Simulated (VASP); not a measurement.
# ZrTiO4 (P2_1/m) in VASP: single point with PBE

Aim: the single point of ZrTiO4 with PBE.

All numbers are computed with VASP 6.6.1; they aren't measurements. Logs are shortened: lines on timing, memory, paths and dates and some standing lists are left out, and cuts for length are marked.

## (1) The cell of the first run

Symmetry: P2_1/m, No. 11, monoclinic system. Conventional cell: a = 5.372 Å, b = 3.466 Å, c = 7.400 Å, α = 90.00°, β = 102.95°, γ = 90.00°. Zr (site symmetry m) has 7 O at 2.03 to 2.37 Å within 2.7 Å. O (site symmetry m) has 1 Ti at 1.93 Å and 3 Zr at 2.19 to 2.37 Å and 6 O at 2.65 to 2.74 Å within 2.8 Å. O (site symmetry m) has 2 Zr at 2.05 Å and 1 Ti at 2.06 Å and 6 O at 2.42 to 2.87 Å within 2.9 Å. O (site symmetry m) has 3 Ti at 1.95 to 2.42 Å and 1 Zr at 2.03 Å and 8 O at 2.52 to 2.88 Å within 2.9 Å. O (site symmetry m) has 2 Ti at 1.95 Å and 1 Zr at 2.16 Å and 3 O at 2.42 to 2.52 Å within 2.6 Å. Within 2.6 Å of Ti (site symmetry m) lie 7 O at 1.93 to 2.42 Å.

## (2) Single point, PBE

Input file INCAR:

```
SYSTEM = ZrTiO4
ALGO = Normal
EDIFF = 1E-6
ENCUT = 600
GGA = PE
GGA_COMPAT = .False.
ISIF = 2
ISMEAR = -1
LASPH = .True.
LCHARG = .False.
LREAL = .False.
LWAVE = .False.
NBANDS = 60
NELM = 120
PREC = Accurate
SIGMA = 0.02
```

Input file KPOINTS:

```
k-points
0
Gamma
  4 6 4
  0 0 0
```

Input file POSCAR:

```
ZrTiO4
1.0
    5.3381689895      0.0000000000     -0.6058829326
    0.0000000000      3.4655862780      0.0000000000
   -0.8349150175      0.0000000000      7.3523809182
Zr O Ti
2 8 2
Direct
    0.7529691403      0.7500000000      0.8312696058
    0.2470308597      0.2500000000      0.1687303942
    0.0617074260      0.2500000000      0.8736458861
    0.5629968496      0.2500000000      0.8618619429
    0.4370031504      0.7500000000      0.1381380571
    0.9382925740      0.7500000000      0.1263541139
    0.0968624192      0.2500000000      0.3979451857
    0.6180214397      0.2500000000      0.3568642416
    0.3819785603      0.7500000000      0.6431357584
    0.9031375808      0.7500000000      0.6020548143
    0.7759667817      0.7500000000      0.3342697832
    0.2240332183      0.2500000000      0.6657302168
```

Potentials or basis: VASP PAW PBE potentials, release 64 (Zr_sv, O, Ti_sv).

Command:

```sh
> cat potpaw_PBE.64/Zr_sv/POTCAR potpaw_PBE.64/O/POTCAR potpaw_PBE.64/Ti_sv/POTCAR > POTCAR
> mpirun -np 1 vasp_std > vasp.out
```

OUTCAR:

```text
SYSTEM = ZrTiO4
   EDIFF = 1E-6
   ENCUT = 600
   GGA = PE
   ISIF = 2
   ISMEAR = -1
   LASPH = .True.
   LREAL = .False.
   NELM = 120
   PREC = Accurate

 ion  position               nearest neighbor table
   1  0.753  0.750  0.831-  10 2.03   4 2.05   4 2.05   9 2.16   6 2.19   3 2.37   3 2.37  12 3.32
                            12 3.32   2 3.65   2 3.65
   2  0.247  0.250  0.169-   7 2.03   5 2.05   5 2.05   8 2.16   3 2.19   6 2.37   6 2.37  11 3.32
                            11 3.32   1 3.65   1 3.65
   3  0.062  0.250  0.874-  12 1.93   2 2.19   1 2.37   1 2.37
   4  0.563  0.250  0.862-   1 2.05   1 2.05  12 2.06
   5  0.437  0.750  0.138-   2 2.05   2 2.05  11 2.06
   6  0.938  0.750  0.126-  11 1.93   1 2.19   2 2.37   2 2.37
   7  0.097  0.250  0.398-  12 1.95   2 2.03  11 2.42  11 2.42
   8  0.618  0.250  0.357-  11 1.95  11 1.95   2 2.16
   9  0.382  0.750  0.643-  12 1.95  12 1.95   1 2.16
  10  0.903  0.750  0.602-  11 1.95   1 2.03  12 2.42  12 2.42
  11  0.776  0.750  0.334-   6 1.93  10 1.95   8 1.95   8 1.95   5 2.06   7 2.42   7 2.42   2 3.32
                             2 3.32
  12  0.224  0.250  0.666-   3 1.93   7 1.95   9 1.95   9 1.95   4 2.06  10 2.42  10 2.42   1 3.32
                             1 3.32

  LATTYP: Found a simple monoclinic cell.
 ALAT       =     5.3724428604
 B/A-ratio  =     0.6450671265
 C/A-ratio  =     1.3773314160
 COS(beta)  =    -0.2241679911

  Lattice vectors:

 A1 = (   5.3381689895,   0.0000000000,  -0.6058829326)
 A2 = (   0.0000000000,   3.4655862780,   0.0000000000)
 A3 = (  -0.8349150175,   0.0000000000,   7.3523809182)

Analysis of symmetry for initial positions (statically):
=====================================================================
 Subroutine PRICEL returns:
 Original cell was already a primitive cell.

 Routine SETGRP: Setting up the symmetry group for a
 simple monoclinic supercell.

 Subroutine GETGRP returns: Found  4 space group operations
 (whereof  2 operations were pure point group operations)
 out of a pool of  4 trial point group operations.

The static configuration has the point symmetry S_2 .
 The point group associated with its full space group is C_2h.

Analysis of symmetry for dynamics (positions and initial velocities):
=====================================================================
 Subroutine PRICEL returns:
 Original cell was already a primitive cell.

 Routine SETGRP: Setting up the symmetry group for a
 simple monoclinic supercell.

 Subroutine GETGRP returns: Found  4 space group operations
 (whereof  2 operations were pure point group operations)
 out of a pool of  4 trial point group operations.

The dynamic configuration has the point symmetry S_2 .
 The point group associated with its full space group is C_2h.

 Subroutine INISYM returns: Found  4 space group operations
 (whereof  2 operations are pure point group operations),
 and found     1 'primitive' translations

----------------------------------------------------------------------------------------

                                     Primitive cell

  volume of cell :     134.2651

  direct lattice vectors                    reciprocal lattice vectors
     5.338168989  0.000000000 -0.605882933     0.189776127  0.000000000  0.021550426
     0.000000000  3.465586278  0.000000000     0.000000000  0.288551466  0.000000000
    -0.834915017  0.000000000  7.352380918     0.015638759  0.000000000  0.137786255

  length of vectors
     5.372442860  3.465586278  7.399634332     0.190995809  0.288551466  0.138670916

  position of ions in fractional coordinates (direct lattice)
     0.752969140  0.750000000  0.831269606
     0.247030860  0.250000000  0.168730394
     0.061707426  0.250000000  0.873645886
     0.562996850  0.250000000  0.861861943
     0.437003150  0.750000000  0.138138057
     0.938292574  0.750000000  0.126354114
     0.096862419  0.250000000  0.397945186
     0.618021440  0.250000000  0.356864242
     0.381978560  0.750000000  0.643135758
     0.903137581  0.750000000  0.602054814
     0.775966782  0.750000000  0.334269783
     0.224033218  0.250000000  0.665730217

  ion indices of the primitive-cell ions
   primitive index   ion index
                 1           1
                 2           2
                 3           3
                 4           4
                 5           5
                 6           6
                 7           7
                 8           8
                 9           9
                10          10
                11          11
                12          12

----------------------------------------------------------------------------------------

 KPOINTS: k-points

Automatic generation of k-mesh.
 Grid dimensions read from file:
 generate k-points for:    4    6    4

 Generating k-lattice:

  Cartesian coordinates                     Fractional coordinates (reciprocal lattice)
     0.047444032  0.000000000  0.005387606     0.250000000  0.000000000  0.000000000
     0.000000000  0.048091911  0.000000000     0.000000000  0.166666667  0.000000000
     0.003909690  0.000000000  0.034446564    -0.000000000  0.000000000  0.250000000

  Length of vectors
     0.047748952  0.048091911  0.034667729

  Shift w.r.t. Gamma in fractional coordinates (k-lattice)
     0.000000000  0.000000000  0.000000000

 Subroutine IBZKPT returns following result:
 ===========================================

 Found     40 irreducible k-points:

 Following reciprocal coordinates:
            Coordinates               Weight
  0.000000  0.000000  0.000000      1.000000
  0.250000  0.000000  0.000000      2.000000
  0.500000  0.000000  0.000000      1.000000
  0.000000  0.166667  0.000000      2.000000
  0.250000  0.166667  0.000000      4.000000
  0.500000  0.166667  0.000000      2.000000
[... 16 lines left out ...]
  0.500000  0.333333  0.250000      4.000000
 -0.250000  0.333333  0.250000      4.000000
 [... further k-points ...]
   k-points           NKPTS =     40   k-points in BZ     NKDIM =     40   number of bands    NBANDS=     60
   number of dos      NEDOS =    301   number of ions     NIONS =     12
   total plane-waves  NPLWV =  80640
   dimension x,y,z NGX =    48 NGY =   28 NGZ =   60
   dimension x,y,z NGXF=    96 NGYF=   56 NGZF=  120
   ions per type =               2   8   2
   NGX,Y,Z   is equivalent  to a cutoff of  14.85, 13.43, 13.48 a.u.
   NGXF,Y,Z  is equivalent  to a cutoff of  29.71, 26.86, 26.96 a.u.
 SYSTEM =  ZrTiO4
   PREC   = accura    normal or accurate (medium, high low for compatibility)
   ISTART =      0    job   : 0-new  1-cont  2-samecut
   ICHARG =      2    charge: 1-file 2-atom 10-const
   ISPIN  =      1    spin polarized calculation?
   LNONCOLLINEAR =      F non collinear calculations
   LSORBIT =      F    spin-orbit coupling
   LASPH  =      T    aspherical Exc in radial PAW
   ENCUT  =  600.0 eV  44.10 Ry    6.64 a.u.  10.73  6.92 14.78*2*pi/ulx,y,z
   NELM   =    120;   NELMIN=  2; NELMDL= -5     # of ELM steps
   EDIFF  = 0.1E-05   stopping-criterion for ELM
   LREAL  =      F    real-space projection
   EDIFFG = 0.1E-04   stopping-criterion for IOM
   NSW    =      0    number of steps for IOM
   IBRION =     -1    ionic relax: 0-MD 1-quasi-New 2-CG
   NFREE  =      0    steps in history (QN), initial steepest desc. (CG)
   ISIF   =      2    stress and relaxation
   ISYM   =      2    0-nonsym 1-usesym 2-fastsym
   POTIM  = 0.5000    time-step for ionic-motion
   TEBEG  =    0.0;   TEEND  =   0.0 temperature during run
   PSTRESS=    0.0 pullay stress
   NELECT =      96.0000    total number of electrons
   NUPDOWN=      -1.0000    fix difference up-down
   EMIN   =  10.00;   EMAX   =-10.00  energy-range for DOS
   EFERMI =   0.00;   METHOD = LEGACY
   ISMEAR =    -1;   SIGMA  =   0.02  broadening in eV -4-tet -1-fermi 0-gaus
   EFERMI_NEDOS =   21; number of points for ismear=-14 and -15
   IALGO  =     38    algorithm
   IMIX   =      4    mixing-type and parameters
     AMIX     =   0.40;   BMIX     =  1.00
     AMIX_MAG =   1.60;   BMIX_MAG =  1.00
  volume/ion in A,a.u.               =      11.19        75.51
  Fermi-wavevector in a.u.,A,eV,Ry     =   1.463898  2.766366 29.157255  2.142998
  Thomas-Fermi vector in A             =   2.579938
   LORBIT       =      0    0 simple, 1 ext, 2 COOP (PROOUT), +10 PAW based schemes
   GGA     = PE    functional components
   LHFCALC =     F    Hartree Fock is set to
   AEXX    =    0.0000 exact exchange contribution
   IVDW    =     0    specifies the selected vdW correction
   LEPSILON=     F    determine dielectric tensor
   LRPA    =     F    only Hartree local field effects (RPA)
 non-spin polarized calculation
  energy-cutoff  :      600.00
  volume of cell :      134.27
 maximum number of plane-waves:      4520
 NGX is ok and might be reduce to    48
   NGX = 21   NGY = 13   NGZ = 29

 number of electron      95.9999987 magnetization

 Free energy of the ion-electron system (eV)
  ---------------------------------------------------
  ext. energy  EPLUGINS =         0.00000000
  ---------------------------------------------------
  free energy    TOTEN  =      -110.55681709 eV

  energy without entropy =     -110.55681709  energy(sigma->0) =     -110.55681709

 E-fermi :   5.6840     XC(G=0): -11.3246

 val. band max:        5.1818955781   @ k =   0.5000   0.0000   0.5000
 cond. band min:       7.9958018822   @ k =   0.5000   0.0000   0.5000
 fundamental gap:      2.8139063040
 Fermi energy:         5.6839501668

 k-point     1 :       0.0000    0.0000    0.0000
  band No.  band energies     occupation
      1     -51.3473      2.00000
      2     -51.3426      2.00000
      3     -42.2540      2.00000
      4     -42.2413      2.00000
      5     -27.6386      2.00000
      6     -27.6315      2.00000
[... 52 lines left out ...]
     59      10.5590      0.00000
     60      10.7048      0.00000

 k-point     2 :       0.2500    0.0000    0.0000
  band No.  band energies     occupation
      1     -51.3472      2.00000
      2     -51.3427      2.00000
      3     -42.2537      2.00000
      4     -42.2416      2.00000
      5     -27.6371      2.00000
      6     -27.6319      2.00000
[... 52 lines left out ...]
     59      10.7466      0.00000
     60      10.8750      0.00000

 k-point     3 :       0.5000    0.0000    0.0000
  band No.  band energies     occupation
      1     -51.3472      2.00000
      2     -51.3427      2.00000
      3     -42.2534      2.00000
      4     -42.2420      2.00000
      5     -27.6355      2.00000
      6     -27.6326      2.00000
[... 1312 lines left out ...]
     59      10.5457      0.00000
     60      10.9455      0.00000

 k-point    24 :      -0.2500    0.3333    0.2500
  band No.  band energies     occupation
      1     -51.3414      2.00000
      2     -51.3391      2.00000
      3     -42.2312      2.00000
      4     -42.2251      2.00000
      5     -27.6294      2.00000
      6     -27.6198      2.00000
[... 52 lines left out ...]
     59      10.4780      0.00000
     60      10.8817      0.00000

 [... further k-points ...]

------------------------ aborting loop because EDIFF is reached ----------------------------------------

  FORCE on cell =-STRESS in cart. coord.  units (eV):
  Direction    XX          YY          ZZ          XY          YZ          ZX
  --------------------------------------------------------------------------------------
  -------------------------------------------------------------------------------------
  Total        0.1647209      0.2875519      0.2698982      0.0000000      0.0000000     -0.0350828
  in kB        1.9656046      3.4313397      3.2206784      0.0000000      0.0000000     -0.4186404
  external PRESSURE =       2.8725409 kB  Pullay stress =       0.0000000 kB

 VOLUME and BASIS-vectors are now :
 -----------------------------------------------------------------------------
  energy-cutoff  :      600.00
  volume of cell :      134.27
      direct lattice vectors                 reciprocal lattice vectors
     5.338168989  0.000000000 -0.605882933     0.189776127  0.000000000  0.021550426
     0.000000000  3.465586278  0.000000000     0.000000000  0.288551466  0.000000000
    -0.834915017  0.000000000  7.352380918     0.015638759  0.000000000  0.137786255

 POSITION                                       TOTAL-FORCE (eV/Angst)
 -----------------------------------------------------------------------------------
      3.32544      2.59919      5.65560         0.024021     -0.000000      0.024475
      1.17782      0.86640      1.09090        -0.024021     -0.000000     -0.024475
     -0.40002      0.86640      6.38599        -0.029075      0.000000      0.033305
      2.28579      0.86640      5.99563        -0.009287     -0.000000      0.019806
      2.21746      2.59919      0.75087         0.009287     -0.000000     -0.019806
      4.90327      2.59919      0.36051         0.029075     -0.000000     -0.033305
      0.18482      0.86640      2.86716        -0.027383     -0.000000     -0.018129
      3.00115      0.86640      2.24935        -0.027963     -0.000000      0.017567
      1.50210      2.59919      4.49714         0.027963     -0.000000     -0.017567
      4.31844      2.59919      3.87934         0.027383     -0.000000      0.018129
      3.86315      2.59919      1.98753         0.034531      0.000000      0.007412
      0.64010      0.86640      4.75896        -0.034531     -0.000000     -0.007412
 -----------------------------------------------------------------------------------
    total drift:                               -0.000000      0.000000      0.000000

  FREE ENERGIE OF THE ION-ELECTRON SYSTEM (eV)
  ---------------------------------------------------
  free  energy   TOTEN  =      -110.5568170923 eV

  energy  without entropy=     -110.5568170923  energy(sigma->0) =     -110.55681709
```

Run time: 12 min. Hardware: 1 thread of AMD EPYC 7R13 (Zen 3), shared host; peak memory 0.44 GiB.

What came out:

| Quantity | Value |
| --- | --- |
| Free energy | -110.5568 eV |
| Pressure | 0.3 GPa |
| Largest force | 0.044 eV/Å |
| Band gap on the k mesh | 2.81 eV |

Forces in eV/Å, atoms in the order of the input:
```
Zr   0.024  0.000  0.024
Zr  -0.024  0.000 -0.024
O   -0.029  0.000  0.033
O   -0.009  0.000  0.020
O    0.009  0.000 -0.020
O    0.029  0.000 -0.033
O   -0.027  0.000 -0.018
O   -0.028  0.000  0.018
O    0.028  0.000 -0.018
O    0.027  0.000  0.018
Ti   0.035  0.000  0.007
Ti  -0.035  0.000 -0.007
```
